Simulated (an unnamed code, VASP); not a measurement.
**GaC: VASP beside the unnamed code**

Wanted: the spread between two codes on one cell, functional and k mesh. The cell is generated by rule, not measured, and may not be a known phase. The cell is taken from a series of runs on this material, whose earlier steps may have relaxed, scaled, displaced or heated it; both programs get it as it stands.

Method: plane waves, with VASP 6.6.1 beside it; PBEsol, in the unnamed code.

The structure was built from a prototype and need not be the compound's stable phase.

## Step 1: Starting point

It takes space group P4/mmm (No. 123, tetragonal). The conventional cell has a = 2.979 Å, b = 2.979 Å, c = 2.659 Å, α = 90.00°, β = 90.00°, γ = 90.00°. Nearest to Ga lie 4 C at 2.11 Å. Nearest to C lie 4 Ga at 2.11 Å. Farther neighbours are not listed.

Structure file:

```xyz
2
Lattice="2.9789 0.0000 0.0000 0.0000 2.9789 0.0000 0.0000 0.0000 2.6588" Properties=species:S:1:pos:R:3 pbc="T T T"
Ga    0.0000    0.0000    0.3855
C     1.4895    1.4895    0.3855
```

## Step 2: VASP: relaxation of cell and atoms, PBEsol

The relaxed volume is the usual yardstick between codes: in a stiff, nearly cubic crystal its relative difference is about their pressure difference at one cell divided by the bulk modulus.

Lines of VASP's logs that name or quote its potential files are left out.

The input, INCAR:

```
SYSTEM = GaC
PREC = Accurate
ENCUT = 600
EDIFF = 1E-07
NELM = 120
ISMEAR = 1
SIGMA = 0.15
LREAL = .FALSE.
ALGO = Normal
GGA = PS
NBANDS = 14
LORBIT = 11
LWAVE = .FALSE.
LCHARG = .FALSE.
ISIF = 3
IBRION = 2
NSW = 80
EDIFFG = -0.005
LASPH = .TRUE.
GGA_COMPAT = .FALSE.
NELMIN = 4
KPAR = 2
```

The input, POSCAR:

```
GaC
1.0
    2.9789300000      0.0000000000      0.0000000000
    0.0000000000      2.9789300000      0.0000000000
    0.0000000000      0.0000000000      2.6587820000
Ga C
1 1
Direct
    0.0000000000      0.0000000000      0.1449998533
    0.5000000000      0.5000000000      0.1449998533
```

The input, KPOINTS:

```
Automatic mesh
0
Gamma
16 16 16
0 0 0
```

The projector-augmented-wave data sets are Ga_d and C (PBE family, release 64).

Launch:

```console
> mpirun -np 2 vasp_std
```

Numbers of over 12 decimals in the logs are rounded to 6 here.

The log of the run:

```text
[banner, memory and clock lines left out]
running    2 mpi-ranks, on    1 nodes
 distrk:  each k-point on    1 cores,    2 groups
 distr:  one band on    1 cores,    1 groups

 POSCAR found type information on POSCAR GaC
 POSCAR found :  2 types and       2 ions
|                                                                             |
|               ----> ADVICE to this user running VASP <----                  |
|                                                                             |
|     You enforced a specific xc type in the INCAR file but a different       |
|     [... a line on the potential file left out ...]
|     I HOPE YOU KNOW WHAT YOU ARE DOING!                                     |
|                                                                             |

 LDA part: xc-table for (Slater+PW92), standard interpolation
 POSCAR, INCAR and KPOINTS ok, starting setup
 FFT: planning ... GRIDC
 FFT: planning ... GRID_SOFT
 FFT: planning ... GRID
 WAVECAR not read
 entering main loop
       N       E                     dE             d eps       ncg     rms          rms(c)
DAV:   1     0.783700880891E+02    0.78370E+02   -0.78700E+03 11636   0.218E+03
DAV:   2    -0.492743933874E+01   -0.83298E+02   -0.78332E+02 13044   0.352E+02
DAV:   3    -0.105270324849E+02   -0.55996E+01   -0.54826E+01 13140   0.715E+01
DAV:   4    -0.106143064336E+02   -0.87274E-01   -0.86925E-01 13802   0.913E+00
DAV:   5    -0.106156981822E+02   -0.13917E-02   -0.13917E-02 13500   0.107E+00    0.451E+00
DAV:   6    -0.982496999234E+01    0.79073E+00   -0.14955E+00 16354   0.316E+01    0.146E+00
DAV:   7    -0.981131243156E+01    0.13658E-01   -0.11858E-01 11682   0.343E+00    0.941E-01
DAV:   8    -0.980024292849E+01    0.11070E-01   -0.17954E-02 14600   0.141E+00    0.128E-01
DAV:   9    -0.979987319857E+01    0.36973E-03   -0.14738E-03 16252   0.731E-01    0.532E-02
DAV:  10    -0.979986145620E+01    0.11742E-04   -0.15373E-04 13220   0.130E-01    0.109E-02
DAV:  11    -0.979985692078E+01    0.45354E-05   -0.82014E-06 14222   0.395E-02    0.440E-03
DAV:  12    -0.979985718512E+01   -0.26434E-06   -0.11326E-06 13644   0.914E-03    0.122E-03
DAV:  13    -0.979985716480E+01    0.20324E-07   -0.40478E-08  7524   0.254E-03
   1 F= -.97998572E+01 E0= -.97998463E+01  d E =-.979986E+01
[...]
2 F= -.98003078E+01 E0= -.98003680E+01  d E =-.450639E-03
[...]
3 F= -.98003113E+01 E0= -.98003759E+01  d E =-.454086E-03
[...]
4 F= -.98005586E+01 E0= -.98006496E+01  d E =-.247319E-03
 trial-energy change:   -0.000247  1 .order   -0.000255   -0.000470   -0.000040
 step:   1.1254(harm=  1.1130)  dis= 0.00000  next Energy=    -9.800561 (dE=-0.249E-03)
 bond charge predicted
       N       E                     dE             d eps       ncg     rms          rms(c)
DAV:   1    -0.980062838175E+01   -0.69804E-04   -0.84217E-04 13686   0.530E-01    0.474E-02
DAV:   2    -0.980057494627E+01    0.53435E-04   -0.89248E-05 14340   0.205E-01    0.214E-02
DAV:   3    -0.980056251397E+01    0.12432E-04   -0.11746E-05 14872   0.859E-02    0.624E-03
DAV:   4    -0.980056091916E+01    0.15948E-05   -0.20149E-06 13792   0.186E-02    0.119E-03
DAV:   5    -0.980056086633E+01    0.52827E-07   -0.84738E-08  8612   0.434E-03
   5 F= -.98005609E+01 E0= -.98006536E+01  d E =-.249616E-03
 curvature:  -0.86 expect dE=-0.180E-05 dE for cont linesearch -0.543E-08
 trial: gam=-0.03901 g(F)=  0.176E-43 g(S)=  0.210E-05 ort = 0.214E-05 (trialstep = 0.104E+01)
 search vector abs. value=  0.304E-05
 reached required accuracy - stopping structural energy minimisation
```

Parts of OUTCAR (step 2):

```text
ion  position               nearest neighbor table
   1  0.000  0.000  0.145-   2 2.11   2 2.11   2 2.11   2 2.11
   2  0.500  0.500  0.145-   1 2.11   1 2.11   1 2.11   1 2.11

  LATTYP: Found a simple tetragonal cell.
 ALAT       =     2.9789300000
 C/A-ratio  =     0.8925291967

 Subroutine GETGRP returns: Found 16 space group operations
 (whereof  8 operations were pure point group operations)

The static configuration has the point symmetry C_4v.
 The point group associated with its full space group is D_4h.

 Found    405 irreducible k-points:

   k-points           NKPTS =    405   k-points in BZ     NKDIM =    405   number of bands    NBANDS=     14

   dimension x,y,z NGX =    24 NGY =   24 NGZ =   24
   dimension x,y,z NGXF=    48 NGYF=   48 NGZF=   48

   ENCUT  =  600.0 eV  44.10 Ry    6.64 a.u.   5.95  5.95  5.31*2*pi/ulx,y,z

   NELECT =      17.0000    total number of electrons

 k-points in reciprocal lattice and weights: Automatic mesh
   0.00000000  0.00000000  0.00000000       0.000
   0.06250000  0.00000000  0.00000000       0.001
   0.12500000  0.00000000  0.00000000       0.001
   0.18750000  0.00000000  0.00000000       0.001
   0.25000000  0.00000000  0.00000000       0.001
   0.31250000  0.00000000  0.00000000       0.001
   0.37500000  0.00000000  0.00000000       0.001
   0.43750000  0.00000000  0.00000000       0.001
   0.50000000  0.00000000  0.00000000       0.000
[...]
0.50000000  0.43750000  0.50000000       0.001
   0.50000000  0.50000000  0.50000000       0.000

 average (electrostatic) potential at core
       1 -63.7529       2 -49.0125

 E-fermi :   6.0847

 k-point     1 :       0.0000    0.0000    0.0000
  band No.  band energies     occupation
    ...
      4      -8.3126      2.00000
      5      -8.3126      2.00000
      6      -7.9638      2.00000
      7       4.7056      2.00000
      8       4.7056      2.00000
      9       7.1081     -0.00000
     10       7.8690     -0.00000
     11      14.2077      0.00000
     12      17.5953      0.00000
     13      19.5219      0.00000
    ...

 k-point     2 :       0.0625    0.0000    0.0000
  band No.  band energies     occupation
    ...
      4      -8.3158      2.00000
      5      -8.3123      2.00000
      6      -7.9259      2.00000
      7       4.1468      2.00000
      8       4.7712      2.00000
      9       7.5300     -0.00000
     10       7.9067     -0.00000
     11      14.3563      0.00000
     12      17.6633      0.00000
     13      19.2400      0.00000
    ...

 k-point     3 :       0.1250    0.0000    0.0000
  band No.  band energies     occupation
    ...
      4      -8.3247      2.00000
      5      -8.3115      2.00000
      6      -7.8046      2.00000
      7       3.0251      2.00000
      8       4.9636      2.00000
      9       8.0164     -0.00000
     10       8.2653     -0.00000
     11      14.6970      0.00000
     12      17.8714      0.00000
     13      18.4986      0.00000
    ...

  Total        0.0065554      0.0065554     -0.0011320      0.0000000      0.0000000      0.0000000
  in kB        0.4430929      0.4430929     -0.0765126      0.0000000      0.0000000      0.0000000
  external PRESSURE =       0.2698911 kB  Pullay stress =       0.0000000 kB

  energy-cutoff  :      600.00
  volume of cell :       23.70
      direct lattice vectors                 reciprocal lattice vectors
     2.973680260  0.000000000  0.000000000     0.336283633  0.000000000  0.000000000
     0.000000000  2.973680260  0.000000000     0.000000000  0.336283633  0.000000000
     0.000000000  0.000000000  2.680579347     0.000000000  0.000000000  0.373053684

 POSITION                                       TOTAL-FORCE (eV/Angst)
 -----------------------------------------------------------------------------------
      0.00000      0.00000      0.38868        -0.000000      0.000000     -0.000000
      1.48684      1.48684      0.38868         0.000000      0.000000      0.000000
 -----------------------------------------------------------------------------------
    total drift:                                0.000000     -0.000000      0.000018

  FREE ENERGIE OF THE ION-ELECTRON SYSTEM (eV)
  ---------------------------------------------------
  free  energy   TOTEN  =        -9.8005608663 eV

  energy  without entropy=       -9.8008391955  energy(sigma->0) =       -9.80065364

 reached required accuracy - stopping structural energy minimisation

 total charge
# of ion       s       p       d       tot
------------------------------------------
    1        0.880   0.808  10.076  11.764
    2        0.929   1.299   0.000   2.229
--------------------------------------------------
tot          1.809   2.107  10.076  13.993

[... 3 further parts left out ...]
```

CONTCAR:

```
GaC
   1.00000000000000
     2.9736802595875544    0.0000000000000000    0.0000000000000000
     0.0000000000000000    2.9736802595875544    0.0000000000000000
     0.0000000000000000    0.0000000000000000    2.6805793473272903
  Ga              C
     1     1
Direct
     0.0000000000000000    0.0000000000000000    0.1449998532999999
     0.5000000000000000    0.5000000000000000    0.1449998532999999
```

The run keeps the 16 symmetry operations of its start, so it cannot find a distortion of lower symmetry.

## Step 3: unnamed code: relaxation of cell and atoms, PBEsol

The unnamed code runs on its default PAW (the set named soft_2) files.

The same cell, functional, mesh and smearing now go to the unnamed code, which takes its cutoff from its data sets.

The input, input.yaml:

```yaml
crystal:
  lattice:
    - [2.9789303707, 0.0, 0.0]
    - [0.0, 2.9789303707, 0.0]
    - [0.0, 0.0, 2.658782201]
  atoms:
    - { symbol: Ga, position: [0.0, 0.0, 0.1449966849] }
    - { symbol: C, position: [0.5, 0.5, 0.1450033151] }
kpoints:
  mp_grid: { grid: [16, 16, 16] }
hamiltonian:
  xc: pbesol
scf:
  occupations: { method: methfessel_paxton, width: 0.15 }
output:
  forces: true
  stress: true
  eigenvalues: true
relax:
  adjacent_minimum: "off"
  f_tol: 0.001
  max_steps: 60
  cell: { stress_tol: 0.01 }
```

Launch:

```console
> dft run input.yaml --threads 4 --pin off --max-ram 8192MiB --backend cpu --events-out ev --progress --plain --runs-dir out
```

The log of the run:

```text
Warning: the atoms were moved onto the symmetric positions of the space group found under crystal.symmetry.tolerance 1.0e-5 (fractional; no operation is sought that the atoms, as they stand in a round, miss by more than twice it, and no atom is moved by as much as it), and the run uses the moved positions. Before a round's move an operation carried an atom to 1.76e-5 Å from where it should land, the largest such dist [...]
Engine: dft, x86_64-unknown-linux-gnu
Pseudopotentials: kind: paw
Pseudopotential: Ga, paw, valence charge 13, recommended cutoff 420 eV (normal), Ga.paw
Pseudopotential: C, paw, valence charge 4, recommended cutoff 420 eV (normal), C.paw
Functional definition: PBEsol
  exchange = pbesol_x
  correlation = pbesol_c
Crystal: 2 atoms, lattice volume = 23.594 Å³
Basis set: ecut = 420 eV, 445 PW (Γ), exchange–correlation on 40×40×36 points (8 copies of the dense FFT grid, shifted against one another)
Bands: 13, of which v1, the nominal top of the filled ones, is band 9 counted from 1 (8 counted from 0)
Symmetry: 16 space group operations
Space group: P4/mmm (ITA 123), of the structure as read, at distance tolerance 2.9e-5 Å
k-points: 405 of 4096
Non-local potential: Ga, projectors of the file, l = 0: 2, l = 1: 2, l = 2: 3, l = 3: 1
Non-local potential: C, projectors of the file, l = 0: 2, l = 1: 2, l = 2: 1
PAW form: soft (Blöchl's): semilocal exchange-correlation on the pseudo side does not see the compensation charge
PAW frozen core: Ga, regenerated for the run's functional, and the local potential with it (the file was generated under x = pbe(κ = 0.804, μ = 0.219515), c = pbe(β = 0.066725))
PAW frozen core: C, regenerated for the run's functional, and the local potential with it (the file was generated under x = pbe(κ = 0.804, μ = 0.219515), c = pbe(β = 0.066725))
PAW one-centre angular grid: Ga, 590 points (default); XC on 64 Gauss nodes
PAW one-centre angular grid: C, 110 points (default); XC on 64 Gauss nodes
Initial density: superposition of atomic densities (neutral atoms: chi_scale 0, normalization atom), corrected by the library's trained network
Initial wavefunctions: pseudopotential atomic-orbital guess
Functional: x = pbesol(κ = 0.804, μ = 0.123457), c = pbesol(β = 0.046)
SCF iter   1: F=—  HF=-3986.699120 eV  |F-HF|=—  |Δ(HF+E_count)|=         —  Δρ=1.12e-2  dr2=3.56e-2  ethr=1.77e-3  ⟨swp⟩=4.6  Hψ=26699  notcnv=0
preconditioner: auto → none  [metal: Δε(μ)=0.004 eV  Ē_g=17.956 eV  σ=0.150 eV  W_gap=0.02  n_scr=6 (ndim 8)  ℏωp=31.5 eV  f_vac=0.000  D(μ)=0.92/eV (n_scr^D=6)  sad-step TF]
SCF iter   2: F=—  HF=-3986.694167 eV  |F-HF|=—  |Δ(HF+E_count)|=   4.95e-3  S|Δr|=    0.00e0  Δρ=7.37e-3  dr2=1.75e-2  ethr=2.09e-4  ⟨swp⟩=1.0  Hψ=8518  notcnv=0
SCF iter   3: F=—  HF=-3986.690696 eV  |F-HF|=—  |Δ(HF+E_count)|=   3.47e-3  S|Δr|=    0.00e0  Δρ=2.25e-3  dr2=8.51e-4  ethr=1.03e-4  ⟨swp⟩=2.6  Hψ=7541  notcnv=0
SCF iter   4: F=—  HF=-3986.689767 eV  |F-HF|=—  |Δ(HF+E_count)|=   9.29e-4  S|Δr|=    0.00e0  Δρ=7.01e-4  dr2=3.48e-5  ethr=5.00e-6  ⟨swp⟩=2.0  Hψ=8764  notcnv=0
SCF iter   5: F=—  HF=-3986.689785 eV  |F-HF|=—  |Δ(HF+E_count)|=   1.80e-5  S|Δr|=    0.00e0  Δρ=1.02e-4  dr2=1.80e-6  ethr=2.05e-7  ⟨swp⟩=2.1  Hψ=8188  notcnv=0
SCF iter   6: F=—  HF=-3986.689784 eV  |F-HF|=—  |Δ(HF+E_count)|=   1.02e-6  S|Δr|=    0.00e0  Δρ=3.50e-5  dr2=1.34e-7  ethr=1.06e-8  ⟨swp⟩=2.0  Hψ=7293  notcnv=0
SCF iter   7: F=-3986.689784 eV  HF=-3986.689784 eV  |F-HF|=5.70e-10  |Δ(HF+E_count)|=   8.20e-8  S|Δr|=    0.00e0  Δρ=3.18e-6  dr2=9.93e-10  ethr=5.88e-10  ⟨swp⟩=5.2  Hψ=21267  notcnv=0
SCF 1 converged in 7 iterations: F = -3986.689784 eV  dr2 = 9.93e-10
  greatest PAW one-centre occupation: 0.995 electrons in one spin orbital (limit 2), on the Ga atom at site 0 (counted from 0), in its partial waves of l = 2
relax step   1: F+E_penalty+E_count = -3986.68978390 eV  Δ(F+E_penalty+E_count) = +0.000e0 eV  max|allowed force component| = 6.814e-25 eV/Å  Δτ_max = 0.0000 Å  P = -0.075 GPa  Ω = 23.594 Å³  (7 SCF iters, dr2 threshold 1.00e-7 eV, accepted)
[...]
relax step   4: F+E_penalty+E_count = -3986.69033160 eV  Δ(F+E_penalty+E_count) = +2.427e-5 eV  max|allowed force component| = 1.775e-30 eV/Å  Δτ_max = 0.0000 Å  P = -0.017 GPa  Ω = 23.706 Å³  energy of the carried Pulay correction = -1.289e-4 eV  (3 SCF iters, dr2 threshold 3.97e-8 eV, accepted)
[...]
relax step   5: F+E_penalty+E_count = -3986.69033746 eV  Δ(F+E_penalty+E_count) = -5.856e-6 eV  max|allowed force component| = 1.775e-30 eV/Å  Δτ_max = 0.0000 Å  P = -0.000 GPa  Ω = 23.702 Å³  energy of the carried Pulay correction = -1.232e-4 eV  (3 SCF iters, dr2 threshold 8.63e-10 eV, accepted)
[...]
relax step   6: F+E_penalty+E_count = -3986.69046953 eV  Δ(F+E_penalty+E_count) = -1.321e-4 eV  max|allowed force component| = 4.142e-30 eV/Å  Δτ_max = 0.0000 Å  P = +0.005 GPa  Ω = 23.702 Å³  stress off target by 2.05e-2 GPa  SCF on the basis re-selected at this cell (its energy is not comparable with the rows above)  (6 SCF iters)
[...]
relax step   7: F+E_penalty+E_count = -3986.69046568 eV  Δ(F+E_penalty+E_count) = +3.847e-6 eV  max|allowed force component| = 5.423e-31 eV/Å  Δτ_max = 0.0000 Å  P = +0.000 GPa  Ω = 23.706 Å³  energy of the carried Pulay correction = -4.109e-6 eV  (3 SCF iters, dr2 threshold 1.05e-9 eV, accepted)
[...]
relax step   8: F+E_penalty+E_count = -3986.69047060 eV  Δ(F+E_penalty+E_count) = -4.920e-6 eV  max|allowed force component| = 1.479e-31 eV/Å  Δτ_max = 0.0000 Å  P = +0.000 GPa  Ω = 23.706 Å³  stress off target by 8.89e-4 GPa  SCF on the basis re-selected at this cell (its energy is not comparable with the rows above)  (5 SCF iters)
basis re-selected at this cell: Δ(F+E_penalty+E_count) = -4.920e-6 eV, ΔP = +0.000 GPa vs the last step (what re-selecting the basis moved, of the pressure what is left beyond the Pulay correction that the steps carried, after the strain that the cell walked since its last selection, with what the two solves' SCF thresholds leave and, on support functions, any second-order correction that the steps lacked; it is no m [...]
SCF converged after 5 iterations
Stability not checked: this state was not tested for a lower state beside it, because cold or Methfessel-Paxton smearing, or corrected tetrahedra, fill the levels in a way that the test cannot read (fill_not_monotonic; see scf.lower_state_search)
Free energy (F): -3986.690471 eV
Harris-Foulkes:  -3986.690471 eV  (|F-HF|=9.09e-13)
Internal energy: -3986.690741 eV  (E = F + TS)
E sigma→0 (E₀):  -3986.690538 eV
Entropy (-TS):   0.000270 eV (0.135 meV/atom)
Fermi energy:    10.249571 eV
--- Per-component energies (eV) ---
  E_band       = -10.513346
  E_kinetic    = 198.962125
  E_local      = -1859.519615  (includes V_loc(G=0)·N_el)
  E_nonlocal   = 454.054498
  E_hartree    = 864.472032
  E_xc         = -115.129561
  E_vxc        = -116.032416  (∫ρ·V_xc dr)
  E_paw        = -2043.954405  (= ΣΔE_a)
  E_vpaw       = -416.921976  (= ΣTr[D̂ρ^β])
  E_aug_tail   = -0.000044  (compensation charges beyond the density's cutoff)
  E_ewald      = -1486.459848
  E_core_change = 0.884078  (= ΣΔE_core)
  E_smearing   = 0.000270  (= −TS)
  E_closure    = -0.000000  (closes the sum)
  Σ components = -3986.690471   (vs F -3986.690471, Δ=0.00e0)
--- Forces (eV/Å), atoms counted from 1 ---
  atom   1  Ga    -0.00000000     0.00000000     0.00000000
  atom   2  C     -0.00000000     0.00000000     0.00000000
  max |Σ_I F_I| component: 9.86e-31 eV/Å
--- Stress (GPa, compression-positive) ---
       -0.000014      -0.000000       0.000000
       -0.000000      -0.000014      -0.000000
        0.000000      -0.000000       0.000889
  P = ⅓ Tr σ = 0.0003 GPa (0.003 kbar)
--- Band table (eV; the first three rows and the last of 405) ---
  k-point 0: bands = [... 5 lower, -3.7988, 8.8692, 8.8692, 11.2618, 12.0365, 18.3428, 21.7495, 23.6685]
  k-point 1: bands = [... 5 lower, -3.7287, 8.9092, 8.9092, 11.0408, 11.9337, 18.4110, 21.7395, 23.6983]
  k-point 2: bands = [... 5 lower, -3.5198, 9.0259, 9.0259, 10.2054, 11.9593, 18.6161, 21.4055, 23.7805]
  k-point 404: bands = [... 5 lower, 3.7707, 6.1038, 6.1038, 8.5141, 11.3161, 11.4195, 16.3883, 16.3883]
--- Relaxed structure (6 steps of the walk, 6 accepted, 2 SCFs on fresh bases) ---
  F+E_penalty+E_count = -3986.69047060 eV   max|allowed force component| = 1.479e-31 eV/Å   (the final SCF, on the basis selected at the relaxed cell)
  cell:  # Å, volume = 23.7055 Å³
    - [2.974041, 0, 0]
    - [0, 2.974041, 0]
    - [0, 0, 2.680130]
  atoms:
    - { symbol: Ga, position: [0, 0, 0.145] }
    - { symbol: C, position: [0.5, 0.5, 0.145] }
```

The job ended after 11 s (4 threads of Intel Xeon Platinum 8488C (Sapphire Rapids), shared host; peak memory 0.5 GiB).

## Step 4: Comparison

Known differences besides the potentials themselves: the cutoff is 420 eV in the unnamed code and 600 eV in VASP; the unnamed code makes its cores anew for this functional, VASP keeps those of its PBE data sets; the unnamed code adds a Pulay correction to the stress that steers its cell, VASP none. Total energies have different zeros and are not compared.

The two programs side by side:

```
                                         quantity  unnamed  VASP  difference
                                      volume (Å³)   23.71  23.70     +0.01 %
edge a after relaxation, in the typed setting (Å)   2.974  2.974     +0.01 %
edge c after relaxation, in the typed setting (Å)   2.680  2.681     -0.02 %
```

## Step 5: Results

| Item | Value |
| --- | --- |
| difference in edge c after relaxation, in the typed setting (relaxation of cell and atoms, PBEsol) | -0.019 % |

**Reading.** The difference in edge c after relaxation, in the typed setting is -0.019 % (relaxation of cell and atoms, PBEsol), within the 1.2 % picked in this series as the mark of a large difference, as far as the stopping tolerances let one tell. 2 further pairs of this series are not shown here. Such differences can come from data sets, numerical settings and the points named under the comparisons, not from the functional's error against experiment.

[Lines on the potential files, build, host, timing and source positions are cut from VASP's logs without a mark.]

[Logs are printed without paths, hosts, clocks, repeated set-up lines and the standing remarks that a program may print on its own settings, such as how far it seeks lower states.]

[Hosts, paths, dates, database ids (printed as entryN), source tags and the programs' standing remarks are cut or masked in the printed files.]

[VASP runs that did not converge can be left out without a line of their own.]
